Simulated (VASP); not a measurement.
OSZICAR of a VASP run on Ga36HN36:

### OSZICAR
```
       N       E                     dE             d eps       ncg     rms          rms(c)
DAV:   1    -0.520781403405E+03   -0.52078E+03   -0.23028E+01   750   0.124E+01    0.958E+00
DAV:   2    -0.520950335272E+03   -0.16893E+00   -0.72152E-01   861   0.142E+00    0.656E+00
DAV:   3    -0.520899884407E+03    0.50451E-01   -0.23083E-02   834   0.409E-01    0.381E+00
DAV:   4    -0.520878900628E+03    0.20984E-01   -0.17565E-02   834   0.253E-01    0.215E+00
DAV:   5    -0.520872757321E+03    0.61433E-02   -0.45006E-03   807   0.122E-01    0.120E+00
DAV:   6    -0.520870551364E+03    0.22060E-02   -0.10233E-03   843   0.705E-02    0.665E-01
DAV:   7    -0.520869804768E+03    0.74660E-03   -0.35105E-04   843   0.457E-02    0.369E-01
DAV:   8    -0.520869560421E+03    0.24435E-03   -0.11052E-04   852   0.270E-02    0.205E-01
DAV:   9    -0.520869484433E+03    0.75989E-04   -0.43265E-05   708   0.163E-02    0.113E-01
DAV:  10    -0.520869463607E+03    0.20826E-04   -0.14458E-05   492   0.941E-03    0.616E-02
DAV:  11    -0.520869459244E+03    0.43626E-05   -0.58587E-06   450   0.490E-03
   1 F= -.52086946E+03 E0= -.52086946E+03  d E =-.417564E-12  mag=     1.0000
```

### Question
Which electronic solver shows in the log?

### Answer
It is blocked Davidson (ALGO = Normal, or the opening steps of other solvers). The INCAR had ALGO = Normal.

### Question
How was spin treated?

### Answer
Collinear spin (ISPIN = 2): the summary line carries one mag value, 1.00 μB in the cell.

### Question
Can the final energy be trusted as converged?

### Answer
Self-consistency was reached. It stopped with EDIFF = 1E-5, NELM = 50 (HSE06 screened hybrid, plane waves, VASP's PBE PAW potentials (set 64)).  The cell is charged, with a uniform compensating background. The supercell is sampled at Γ alone, which is coarse: total energies, pressure and levels can be off, energies of defects by several tenths of an eV.

The cell is a supercell with a defect, built from GaN (wurtzite): H_i, charge -2. The cell's shape comes from a PBE relaxation. The total moment is imposed (NUPDOWN = 1), the smallest that an odd number of electrons allows. The spin density is spread over the whole cell, with little on the hydrogen: the unpaired electron sits in the host's conduction band, so this is not a localized charge state of the defect.
